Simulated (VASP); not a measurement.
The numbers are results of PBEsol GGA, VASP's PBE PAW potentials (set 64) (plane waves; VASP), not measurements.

VASP ran on this input.

### INCAR
```
SYSTEM=TiPbO3
PREC=Accurate; ENCUT=520; LREAL=.FALSE.
LASPH=.TRUE.
EDIFF=1E-8; NELM=100; ALGO=Normal
LMAXMIX=4
ISMEAR=0; SIGMA=0.01
GGA=PS
IBRION=8; NSW=1
LWAVE=.FALSE.; LCHARG=.FALSE.
LEPSILON=.TRUE.
```

File POSCAR:
```
TiPbO3
1
    3.8811669972     0.0000000000     0.0000000000
    0.0000000000     3.8811669972     0.0000000000
    0.0000000000     0.0000000000     4.1598469450
Pb Ti O
1 1 3
Direct
  0.0000000000   0.0000000000   0.0003843104
  0.5000000000   0.5000000000   0.5376327227
  0.5000000000   0.5000000000   0.1100966214
  0.5000000000   0.0000000000   0.6165431728
  0.0000000000   0.5000000000   0.6165431728
```

### KPOINTS
```
Automatic mesh
0
Gamma
7 7 6
0 0 0
```

POTCAR, in this order: Pb_d Ti_sv O (PBE.64 set). Program: vasp_std.

The run wrote:

OSZICAR:
```
...
RMM:  17    -0.367027427545E+00   -0.16752E-06    0.47309E-08 10974   0.537E-04    0.773E-05
RMM:  18    -0.367027539483E+00   -0.11194E-06   -0.11750E-07 11033   0.450E-04    0.688E-05
RMM:  19    -0.367027867487E+00   -0.32800E-06    0.22805E-08 10250   0.406E-04    0.402E-05
RMM:  20    -0.367028397479E+00   -0.52999E-06   -0.23254E-07 10245   0.380E-04    0.177E-05
RMM:  21    -0.367028397624E+00   -0.14504E-09    0.10718E-07 10972   0.324E-04    0.128E-05
RMM:  22    -0.367028460436E+00   -0.62812E-07   -0.36037E-07 11016   0.304E-04    0.140E-05
RMM:  23    -0.367028451424E+00    0.90120E-08    0.23605E-07 11276   0.287E-04    0.996E-06
RMM:  24    -0.367028436392E+00    0.15032E-07   -0.41110E-07 11295   0.278E-04    0.620E-06
RMM:  25    -0.367028438289E+00   -0.18969E-08    0.80750E-08 10827   0.269E-04    0.607E-06
 Linear response progress:
  Degree of freedom:   8/  9
       N       E                     dE             d eps       ncg     rms          rms(c)
RMM:   1    -0.392714996613E+00   -0.39271E+00    0.13219E-01 10630   0.362E+00
RMM:   2    -0.368100356730E+00    0.24615E-01   -0.32700E-02  8989   0.110E+00    0.187E-01
RMM:   3    -0.370661972190E+00   -0.25616E-02   -0.12188E-02  9688   0.513E-01    0.103E-01
RMM:   4    -0.372650425136E+00   -0.19885E-02   -0.41502E-03 10276   0.311E-01    0.397E-02
RMM:   5    -0.373204579648E+00   -0.55415E-03   -0.11853E-03 11129   0.172E-01    0.122E-02
RMM:   6    -0.373273030193E+00   -0.68451E-04   -0.45845E-04 11211   0.945E-02    0.394E-03
RMM:   7    -0.373254978220E+00    0.18052E-04   -0.17775E-04 11445   0.565E-02    0.148E-03
RMM:   8    -0.373272506159E+00   -0.17528E-04   -0.77987E-05 11328   0.343E-02    0.110E-03
RMM:   9    -0.373278504900E+00   -0.59987E-05   -0.34713E-05 11464   0.218E-02    0.695E-04
RMM:  10    -0.373284985841E+00   -0.64809E-05   -0.16052E-05 11309   0.139E-02    0.461E-04
RMM:  11    -0.373282360456E+00    0.26254E-05   -0.77501E-06 11222   0.931E-03    0.791E-04
RMM:  12    -0.373282828226E+00   -0.46777E-06   -0.61485E-06 11603   0.615E-03    0.727E-04
RMM:  13    -0.373282889632E+00   -0.61406E-07   -0.33199E-06 11621   0.403E-03    0.983E-04
RMM:  14    -0.373281769102E+00    0.11205E-05   -0.15270E-06 10550   0.291E-03    0.538E-04
RMM:  15    -0.373282546202E+00   -0.77710E-06   -0.35278E-06 11519   0.195E-03    0.502E-04
RMM:  16    -0.373282913909E+00   -0.36771E-06    0.50507E-07 11354   0.138E-03    0.427E-04
RMM:  17    -0.373283718425E+00   -0.80452E-06   -0.24259E-06 10637   0.106E-03    0.240E-04
RMM:  18    -0.373284323954E+00   -0.60553E-06    0.17652E-07 11277   0.779E-04    0.165E-04
RMM:  19    -0.373285353417E+00   -0.10295E-05   -0.12414E-06 10213   0.699E-04    0.641E-05
RMM:  20    -0.373285495370E+00   -0.14195E-06   -0.17927E-07 11483   0.472E-04    0.467E-05
RMM:  21    -0.373285609564E+00   -0.11419E-06   -0.51386E-07 11557   0.380E-04    0.462E-05
RMM:  22    -0.373285697268E+00   -0.87705E-07    0.32812E-08 11239   0.329E-04    0.628E-05
RMM:  23    -0.373285656493E+00    0.40776E-07   -0.19833E-07 10531   0.305E-04    0.251E-05
RMM:  24    -0.373285650527E+00    0.59657E-08    0.16086E-07 11465   0.270E-04    0.136E-05
RMM:  25    -0.373285577740E+00    0.72787E-07   -0.32333E-07 11000   0.257E-04    0.429E-06
RMM:  26    -0.373285569082E+00    0.86577E-08    0.12896E-07 11746   0.241E-04    0.790E-06
RMM:  27    -0.373285571006E+00   -0.19239E-08   -0.34754E-07 11240   0.230E-04    0.764E-06
RMM:  28    -0.373285574965E+00   -0.39591E-08    0.10413E-07 11141   0.224E-04    0.712E-06
RMM:  29    -0.373285579954E+00   -0.49888E-08   -0.38499E-07 10978   0.220E-04    0.621E-06
RMM:  30    -0.373285584954E+00   -0.49999E-08    0.14410E-08 10925   0.217E-04    0.540E-06
 Linear response progress:
  Degree of freedom:   9/  9
       N       E                     dE             d eps       ncg     rms          rms(c)
RMM:   1    -0.378852875351E+00   -0.37885E+00    0.18098E-01  7365   0.311E+00
RMM:   2    -0.365649148409E+00    0.13204E-01   -0.26401E-02  6103   0.103E+00    0.130E-01
RMM:   3    -0.367117100753E+00   -0.14680E-02   -0.66967E-03  6508   0.463E-01    0.734E-02
RMM:   4    -0.368399112798E+00   -0.12820E-02   -0.21366E-03  6490   0.242E-01    0.261E-02
RMM:   5    -0.368752793025E+00   -0.35368E-03   -0.54280E-04  7254   0.119E-01    0.159E-02
RMM:   6    -0.368759687437E+00   -0.68944E-05   -0.15523E-04  7349   0.640E-02    0.630E-03
RMM:   7    -0.368780991536E+00   -0.21304E-04   -0.51900E-05  7781   0.345E-02    0.292E-03
RMM:   8    -0.368792457581E+00   -0.11466E-04   -0.17268E-05  7872   0.191E-02    0.250E-03
RMM:   9    -0.368797910864E+00   -0.54533E-05   -0.72850E-06  7713   0.123E-02    0.486E-04
RMM:  10    -0.368795727650E+00    0.21832E-05   -0.38551E-06  8037   0.743E-03    0.453E-04
RMM:  11    -0.368797032024E+00   -0.13044E-05   -0.16656E-06  8086   0.472E-03    0.236E-04
RMM:  12    -0.368797271918E+00   -0.23989E-06   -0.83064E-07  8244   0.310E-03    0.158E-04
RMM:  13    -0.368797721040E+00   -0.44912E-06   -0.36232E-07  8271   0.208E-03    0.136E-04
RMM:  14    -0.368798137338E+00   -0.41630E-06   -0.34188E-07  8161   0.149E-03    0.523E-05
RMM:  15    -0.368798283017E+00   -0.14568E-06   -0.10232E-07  8302   0.106E-03    0.655E-05
RMM:  16    -0.368798615320E+00   -0.33230E-06   -0.37565E-07  8143   0.825E-04    0.966E-06
RMM:  17    -0.368798681619E+00   -0.66300E-07   -0.21496E-07  8517   0.638E-04    0.121E-05
RMM:  18    -0.368798676351E+00    0.52685E-08   -0.29816E-07  8233   0.526E-04    0.200E-05
RMM:  19    -0.368798699063E+00   -0.22712E-07   -0.27762E-07  8185   0.451E-04    0.215E-05
RMM:  20    -0.368798677209E+00    0.21854E-07   -0.48926E-07  8092   0.403E-04    0.301E-05
RMM:  21    -0.368798714909E+00   -0.37700E-07   -0.34884E-07  8051   0.375E-04    0.196E-05
RMM:  22    -0.368798709573E+00    0.53356E-08   -0.48896E-07  8496   0.349E-04    0.223E-05
RMM:  23    -0.368798720833E+00   -0.11260E-07   -0.16756E-07  8224   0.338E-04    0.197E-05
RMM:  24    -0.368798736462E+00   -0.15629E-07   -0.36533E-07  8432   0.328E-04    0.178E-05
RMM:  25    -0.368798750401E+00   -0.13940E-07   -0.37305E-07  8363   0.319E-04    0.151E-05
RMM:  26    -0.368798764267E+00   -0.13866E-07   -0.64673E-07  8320   0.315E-04    0.134E-05
RMM:  27    -0.368798768627E+00   -0.43601E-08   -0.44193E-07  8122   0.311E-04    0.119E-05
RMM:  28    -0.368798790642E+00   -0.22015E-07   -0.49534E-07  8004   0.307E-04    0.972E-06
RMM:  29    -0.368798808922E+00   -0.18280E-07   -0.31483E-07  7994   0.305E-04    0.624E-06
RMM:  30    -0.368798848359E+00   -0.39437E-07   -0.66217E-07  8308   0.307E-04    0.597E-06
RMM:  31    -0.368798852222E+00   -0.38634E-08   -0.40741E-07  8216   0.303E-04    0.453E-06
RMM:  32    -0.368798848404E+00    0.38175E-08   -0.65885E-07  7845   0.301E-04    0.457E-06
RMM:  33    -0.368798842973E+00    0.54316E-08   -0.49782E-07  8122   0.302E-04    0.259E-06
RMM:  34    -0.368798848831E+00   -0.58583E-08   -0.44031E-07  7608   0.299E-04    0.326E-06
RMM:  35    -0.368798846760E+00    0.20710E-08   -0.68413E-07  7606   0.301E-04    0.208E-06
RMM:  36    -0.368798849883E+00   -0.31223E-08   -0.36216E-07  7214   0.299E-04    0.269E-06
RMM:  37    -0.368798847358E+00    0.25250E-08   -0.56227E-07  7175   0.300E-04    0.177E-06
RMM:  38    -0.368798850603E+00   -0.32459E-08   -0.39850E-07  7034   0.299E-04    0.273E-06
RMM:  39    -0.368798850469E+00    0.13477E-09   -0.44680E-07  7238   0.299E-04    0.175E-06
RMM:  40    -0.368798849636E+00    0.83247E-09   -0.43236E-07  6948   0.301E-04    0.216E-06
RMM:  41    -0.368798849259E+00    0.37757E-09   -0.43727E-07  7244   0.299E-04    0.149E-06
RMM:  42    -0.368798850213E+00   -0.95423E-09   -0.48723E-07  7018   0.299E-04    0.168E-06
RMM:  43    -0.368798850033E+00    0.18020E-09   -0.44796E-07  6644   0.299E-04    0.131E-06
RMM:  44    -0.368798850464E+00   -0.43118E-09   -0.49969E-07  6917   0.299E-04    0.153E-06
 Linear response finished
```

OUTCAR:
```
------------------------ aborting loop because EDIFF is reached ----------------------------------------

 HEAD OF MICROSCOPIC STATIC DIELECTRIC TENSOR (INDEPENDENT PARTICLE, excluding Hartree and local field effects)
 ------------------------------------------------------
           7.749635    -0.000000    -0.000000
           0.000000     7.749635     0.000000
           0.000000     0.000000     7.585244
 ------------------------------------------------------

 MACROSCOPIC STATIC DIELECTRIC TENSOR (including local field effects in DFT)
 ------------------------------------------------------
           7.445138    -0.000000    -0.000000
           0.000000     7.445138     0.000000
           0.000000     0.000000     6.888669
 ------------------------------------------------------

 PIEZOELECTRIC TENSOR (including local field effects)  for field in x, y, z        (e  Angst)
          XX          YY          ZZ          XY          YZ          ZX
  --------------------------------------------------------------------------------
  x     0.00000     0.00000     0.00000     0.00000     0.00000    -0.11073
  y     0.00000     0.00000     0.00000     0.00000    -0.11073     0.00000
  z    -0.88058    -0.88058     1.11112     0.00000    -0.00000     0.00000

 PIEZOELECTRIC TENSOR (including local field effects)  for field in x, y, z        (C/m^2)
          XX          YY          ZZ          XY          YZ          ZX
  --------------------------------------------------------------------------------
  x     0.00000     0.00000     0.00000     0.00000     0.00000    -0.02831
  y     0.00000     0.00000     0.00000     0.00000    -0.02831     0.00000
  z    -0.22515    -0.22515     0.28410     0.00000    -0.00000     0.00000

 BORN EFFECTIVE CHARGES (including local field effects) (in |e|, cummulative output)
 ---------------------------------------------------------------------------------
 ion    1
    1     3.75769     0.00000     0.00000
    2     0.00000     3.75769    -0.00000
    3     0.00000     0.00000     3.46647
 ion    2
    1     6.22233     0.00000     0.00000
    2     0.00000     6.22233     0.00000
    3     0.00000     0.00000     5.27678
 ion    3
    1    -2.13694     0.00000     0.00000
    2     0.00000    -2.13694     0.00000
    3     0.00000     0.00000    -4.46533
 ion    4
    1    -2.64145     0.00000     0.00000
    2     0.00000    -5.20164    -0.00000
    3     0.00000     0.00000    -2.13896
 ion    5
    1    -5.20164     0.00000     0.00000
    2     0.00000    -2.64145     0.00000
    3     0.00000     0.00000    -2.13896

   1 f  =   19.315537 THz   121.363097 2PiTHz  644.296956 cm-1    79.882606 meV
             X         Y         Z           dx          dy          dz
      0.000000  0.000000  0.001599     0.000000   -0.000000   -0.029140
      1.940583  1.940583  2.236470     0.000000   -0.000000    0.389059
      1.940583  1.940583  0.457985     0.000000   -0.000000   -0.891808
      1.940583  0.000000  2.564725     0.000000    0.000000    0.161961
      0.000000  1.940583  2.564725    -0.000000   -0.000000    0.161961

   2 f  =   14.844092 THz    93.268178 2PiTHz  495.145598 cm-1    61.390202 meV
             X         Y         Z           dx          dy          dz
      0.000000  0.000000  0.001599     0.014642   -0.010081    0.000000
      1.940583  1.940583  2.236470     0.073457   -0.050575    0.000000
      1.940583  1.940583  0.457985     0.179966   -0.123906   -0.000000
      1.940583  0.000000  2.564725     0.354789    0.493868   -0.000000
      0.000000  1.940583  2.564725    -0.717315   -0.244271   -0.000000

   3 f  =   14.844092 THz    93.268178 2PiTHz  495.145598 cm-1    61.390202 meV
             X         Y         Z           dx          dy          dz
      0.000000  0.000000  0.001599    -0.010081   -0.014642    0.000000
      1.940583  1.940583  2.236470    -0.050575   -0.073457   -0.000000
      1.940583  1.940583  0.457985    -0.123906   -0.179966    0.000000
      1.940583  0.000000  2.564725    -0.244271    0.717315   -0.000000
      0.000000  1.940583  2.564725     0.493868   -0.354789   -0.000000

   4 f  =   10.485774 THz    65.884059 2PiTHz  349.767758 cm-1    43.365656 meV
             X         Y         Z           dx          dy          dz
      0.000000  0.000000  0.001599     0.000000   -0.000000    0.048494
      1.940583  1.940583  2.236470     0.000000   -0.000000   -0.656358
      1.940583  1.940583  0.457985     0.000000   -0.000000   -0.096142
      1.940583  0.000000  2.564725     0.000000    0.000000    0.528015
      0.000000  1.940583  2.564725    -0.000000    0.000000    0.528015

   5 f  =    8.253482 THz    51.858156 2PiTHz  275.306519 cm-1    34.133643 meV
             X         Y         Z           dx          dy          dz
      0.000000  0.000000  0.001599    -0.000000    0.000000   -0.000000
      1.940583  1.940583  2.236470     0.000000   -0.000000   -0.000000
      1.940583  1.940583  0.457985    -0.000000    0.000000   -0.000000
      1.940583  0.000000  2.564725     0.000000   -0.000000    0.707107
      0.000000  1.940583  2.564725     0.000000   -0.000000   -0.707107

   6 f  =    8.156957 THz    51.251672 2PiTHz  272.086795 cm-1    33.734448 meV
             X         Y         Z           dx          dy          dz
      0.000000  0.000000  0.001599    -0.013775    0.048369   -0.000000
      1.940583  1.940583  2.236470     0.060581   -0.212726    0.000000
      1.940583  1.940583  0.457985    -0.221552    0.777971    0.000000
      1.940583  0.000000  2.564725     0.146784   -0.080548   -0.000000
      0.000000  1.940583  2.564725     0.022939   -0.515427    0.000000

   7 f  =    8.156957 THz    51.251672 2PiTHz  272.086795 cm-1    33.734448 meV
             X         Y         Z           dx          dy          dz
      0.000000  0.000000  0.001599     0.048369    0.013775   -0.000000
      1.940583  1.940583  2.236470    -0.212726   -0.060581    0.000000
      1.940583  1.940583  0.457985     0.777971    0.221552    0.000000
      1.940583  0.000000  2.564725    -0.515427   -0.022939   -0.000000
      0.000000  1.940583  2.564725    -0.080548   -0.146784    0.000000

   8 f  =    6.065953 THz    38.113509 2PiTHz  202.338426 cm-1    25.086756 meV
...
```
(Selected blocks of OUTCAR.)

### OUTCAR
```
 val. band max:        5.9408755798   @ k =   0.4286   0.0000   0.0000

 cond. band min:       7.7648832852   @ k =   0.0000   0.0000   0.5000


 Fermi energy:         6.1485695396

 k-point     1 :       0.0000    0.0000    0.0000
  band No.  band energies     occupation
      1     -50.4731      2.00000
      2     -26.9333      2.00000
      3     -26.8204      2.00000
      4     -26.8204      2.00000
      5     -12.0465      2.00000
      6     -10.9780      2.00000
      7     -10.7342      2.00000
      8      -9.3457      2.00000
      9      -9.3457      2.00000
     10      -9.3058      2.00000
     11      -9.2305      2.00000
     12      -9.1188      2.00000
     13      -0.0951      2.00000
     14       2.0349      2.00000
     15       2.0349      2.00000
     16       2.4599      2.00000
     17       3.7767      2.00000
     18       3.7767      2.00000
     19       4.1405      2.00000
     20       4.2779      2.00000
     21       4.6663      2.00000
     22       4.6663      2.00000
     23       7.7678      0.00000
     24       8.8716      0.00000
     25       8.8716      0.00000
     26      10.3131      0.00000

 k-point     2 :       0.1429    0.0000    0.0000
  band No.  band energies     occupation
      1     -50.4728      2.00000
      2     -26.9327      2.00000
      3     -26.8344      2.00000
      4     -26.8199      2.00000
      5     -11.9475      2.00000
      6     -10.9597      2.00000
      7     -10.7182      2.00000
      8      -9.3640      2.00000
      9      -9.3446      2.00000
     10      -9.3156      2.00000
     11      -9.2247      2.00000
     12      -9.1063      2.00000
     13      -0.3948      2.00000
     14       2.0307      2.00000
     15       2.1159      2.00000
     16       2.4348      2.00000
     17       3.8024      2.00000
     18       3.8084      2.00000
     19       4.1602      2.00000
     20       4.2771      2.00000
     21       4.3749      2.00000
     22       4.6683      2.00000
...
```

The dielectric response may not be converged in the k-mesh; for small gaps it tends to come out too large. Unless said otherwise, spin-orbit coupling is left out, though it shifts the bands of the heavy elements here.

The structure comes from a measured TiPbO3 entry (P4mm) of the Crystallography Open Database, whose conditions weren't checked. It was relaxed first.
